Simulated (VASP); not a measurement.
```
CELL_PARAMETERS angstrom
     -1.74540     1.74141     1.72381
      1.74540    -1.74141     1.72381
      1.74540     1.74141    -1.72381
ATOMIC_POSITIONS crystal
  Li 0.00000 0.00000 0.00000
```

The base run (VASP): PBE GGA, plane waves, VASP's PBE PAW potentials (set 64). Settings: 520 eV cut-off, 13×13×13 Γ-centred mesh, first-order Methfessel-Paxton smearing of 0.10 eV, potentials Li_sv.

One setting is varied; ΔE counts from the base run. The base run took about 30 core-seconds. Costs are core time on shared hosts, one run each; read them as rough ratios.

Pressures at a finite cut-off, here 520 eV, hold a Pulay part, which wasn't tested here.

```csv
setting,cost over the base run,electronic steps,ΔE (meV/atom),pressure (GPa)
base run,reference,8,0.0,-0.54
ISYM = 1,within a factor of 2,8,0.0,-0.54
SYMPREC = 1E-3,within a factor of 2,8,0.0,-0.54
ISYM = 0,about 3 times,9,0.0,-0.53
ISYM = -1,[?],9,0.0,-0.53
```

Complete the blanks.

- ISYM = -1, cost over the base run: about 7 times

Left out are runs that failed, have no time on record or changed the cell.

The compound is Li in the bcc structure. The cell was not relaxed at this level, it is distorted from the ideal structure.
